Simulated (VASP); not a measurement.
Input:

```xyz
3
Lattice="0.0000 2.3585 2.3585 2.3585 0.0000 2.3585 2.3585 2.3585 0.0000" Properties=species:S:1:pos:R:3 pbc="T T T"
Zr     0.0000     2.3585     2.3585
O      1.1792     1.1792     1.1792
O      3.5377     3.5377     3.5377
```

Method: PBE GGA, VASP's PBE PAW potentials (set 64) (plane waves; VASP 6.6.1). Settings: 620 eV cut-off, 8×8×8 Γ-centred mesh, Gaussian smearing of 0.050 eV, potentials Zr_sv O.

Energy and stress use the plane-wave basis of the starting cell.

Problem. The ions, cell shape and volume at an external pressure of 45.0 GPa are relaxed. Which structure does the run end with?

Solution. 
```xyz
3
Lattice="0.0000 2.4401 2.4401 2.4401 0.0000 2.4401 2.4401 2.4401 0.0000" Properties=species:S:1:pos:R:3 pbc="T T T"
Zr     4.8802     2.4401     2.4401
O      1.2200     1.2200     1.2200
O      3.6601     3.6601     3.6601
```
Space group Fm-3m (225), at a tolerance of 0.03 Å.

Problem. How do energy and volume change from the first to the last step?

Solution. The energy (σ→0) changes by -403.1 meV/atom and the volume by +10.7 %, in 12 ionic steps.

The compound is ZrO2 in the fluorite structure, the high-temperature cubic form, which is unstable at 0 K and ambient pressure, where the monoclinic form is the stable one. At 45 GPa the denser cotunnite-type form is stable instead. This run relaxes the fluorite structure under an external pressure of 45 GPa. Symmetry was kept, so distortions that lower it aren't found.
